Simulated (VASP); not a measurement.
All values below come from revTPSS meta-GGA, VASP's PBE PAW potentials (set 64) (plane waves; VASP 6.6.1).

A VASP calculation is set up with these files.

KPOINTS:
```
Automatic mesh
0
Gamma
7 7 7
0 0 0
```

### INCAR
```
SYSTEM=SrTe
PREC=Accurate; ENCUT=520; LREAL=F
LASPH=T
EDIFF=1E-7; NELM=100; ALGO=Normal
LMAXMIX=4; LMIXTAU=T
ISMEAR=0; SIGMA=0.05
METAGGA=RTPSS
ISIF=2
LWAVE=F; LCHARG=F
```

File POSCAR:
```
SrTe
1
    0.0000000000     3.2795839941     3.2795839941
    3.2795839941     0.0000000000     3.2795839941
    3.2795839941     3.2795839941     0.0000000000
Sr Te
1 1
Direct
  0.0000000000   0.0000000000   0.0000000000
  0.5000000000   0.5000000000   0.5000000000
```

POTCAR, in this order: Sr_sv Te (PBE.64 set). Program: vasp_std.

Output of the run:

File OSZICAR:
```
       N       E                     dE             d eps       ncg     rms          rms(c)
DAV:   1     0.160774552246E+03    0.16077E+03   -0.72283E+03   480   0.131E+03
DAV:   2     0.454326030070E+02   -0.11534E+03   -0.10605E+03   648   0.332E+02
DAV:   3     0.355810719879E+02   -0.98515E+01   -0.96884E+01   696   0.102E+02
DAV:   4     0.352229366285E+02   -0.35814E+00   -0.35736E+00   720   0.218E+01
DAV:   5     0.352047847489E+02   -0.18152E-01   -0.18146E-01   740   0.413E+00    0.974E+01
DAV:   6     0.209212502493E+02   -0.14284E+02   -0.42233E+01   544   0.786E+01    0.200E+01
DAV:   7     0.206068365860E+02   -0.31441E+00   -0.21140E+00   800   0.142E+01    0.162E+01
DAV:   8     0.206418024206E+02    0.34966E-01   -0.70044E-02   572   0.310E+00    0.983E+00
DAV:   9     0.206665247353E+02    0.24722E-01   -0.52631E-01   544   0.728E+00    0.232E+00
DAV:  10     0.208061331439E+02    0.13961E+00   -0.31014E+03   480   0.676E+04    0.203E+00
DAV:  11     0.207289882516E+02   -0.77145E-01   -0.45590E-01   480   0.948E+00    0.192E+00
DAV:  12     0.206799025038E+02   -0.49086E-01   -0.14960E-02   568   0.162E+00    0.282E+00
DAV:  13     0.206269512508E+02   -0.52951E-01   -0.57069E-02   520   0.274E+00    0.194E+00
DAV:  14     0.206834996440E+02    0.56548E-01   -0.13979E-01   508   0.429E+00    0.339E+00
DAV:  15     0.206186208869E+02   -0.64879E-01   -0.18221E-02   544   0.189E+00    0.303E+00
DAV:  16     0.206147792786E+02   -0.38416E-02   -0.11108E-02   540   0.110E+00    0.202E+00
DAV:  17     0.206033354466E+02   -0.11444E-01   -0.55949E-03   564   0.844E-01    0.134E+00
DAV:  18     0.205992733842E+02   -0.40621E-02   -0.70100E-03   500   0.837E-01    0.641E-01
DAV:  19     0.205992666666E+02   -0.67176E-05   -0.15676E-04   768   0.133E-01    0.654E-01
DAV:  20     0.205994953089E+02    0.22864E-03   -0.99746E-05   552   0.135E-01    0.561E-01
DAV:  21     0.205995301534E+02    0.34844E-04   -0.89531E-04   520   0.388E-01    0.208E-01
DAV:  22     0.205995909873E+02    0.60834E-04   -0.17964E-04   580   0.149E-01    0.131E-01
DAV:  23     0.205996487453E+02    0.57758E-04   -0.11217E-04   532   0.130E-01    0.146E-01
DAV:  24     0.205996560615E+02    0.73161E-05   -0.12166E-04   544   0.130E-01    0.578E-02
DAV:  25     0.205996391615E+02   -0.16900E-04   -0.37194E-05   748   0.636E-02    0.451E-02
DAV:  26     0.205996252448E+02   -0.13917E-04   -0.52130E-06   560   0.319E-02    0.356E-02
DAV:  27     0.205996276730E+02    0.24282E-05   -0.12462E-05   512   0.534E-02    0.262E-02
DAV:  28     0.205996262463E+02   -0.14267E-05   -0.38391E-06   520   0.287E-02    0.170E-02
DAV:  29     0.205996320602E+02    0.58139E-05   -0.15728E-06   520   0.185E-02    0.995E-03
DAV:  30     0.205996319593E+02   -0.10098E-06   -0.28820E-07   556   0.730E-03    0.556E-03
DAV:  31     0.205996327536E+02    0.79435E-06   -0.12763E-07   520   0.454E-03    0.293E-03
DAV:  32     0.205996330995E+02    0.34588E-06   -0.70123E-08   364   0.387E-03    0.881E-04
DAV:  33     0.205996332297E+02    0.13023E-06   -0.16029E-08   304   0.166E-03    0.267E-04
DAV:  34     0.205996332732E+02    0.43510E-07   -0.42694E-09   296   0.784E-04
   1 F= 0.20599633E+02 E0= 0.20599633E+02  d E =-.179364E-11
```

File OUTCAR:
```
------------------------ aborting loop because EDIFF is reached ----------------------------------------
  FORCE on cell =-STRESS in cart. coord.  units (eV):
  Direction    XX          YY          ZZ          XY          YZ          ZX
  --------------------------------------------------------------------------------------
  Total        1.0337946      1.0337946      1.0337946      0.0000000      0.0000000      0.0000000
  in kB       23.4778632     23.4778632     23.4778632      0.0000000      0.0000000      0.0000000
  external PRESSURE =      23.4778632 kB  Pullay stress =       0.0000000 kB
  volume of cell :       70.55
      direct lattice vectors                 reciprocal lattice vectors
     0.000000000  3.279583994  3.279583994    -0.152458361  0.152458361  0.152458361
     3.279583994  0.000000000  3.279583994     0.152458361 -0.152458361  0.152458361
     3.279583994  3.279583994  0.000000000     0.152458361  0.152458361 -0.152458361
 POSITION                                       TOTAL-FORCE (eV/Angst)
 -----------------------------------------------------------------------------------
      0.00000      0.00000      0.00000         0.000000      0.000000      0.000000
      3.27958      3.27958      3.27958         0.000000      0.000000     -0.000000
 -----------------------------------------------------------------------------------
    total drift:                               -0.000000      0.000000      0.000000
  FREE ENERGIE OF THE ION-ELECTRON SYSTEM (eV)
  ---------------------------------------------------
  free  energy   TOTEN  =        20.5996332732 eV

  energy  without entropy=       20.5996332732  energy(sigma->0) =       20.59963327
```
(Selected blocks of OUTCAR.)

The compound is SrTe in the rock salt structure. This cell is one point of a volume scan, at 0.94 of the reference volume.
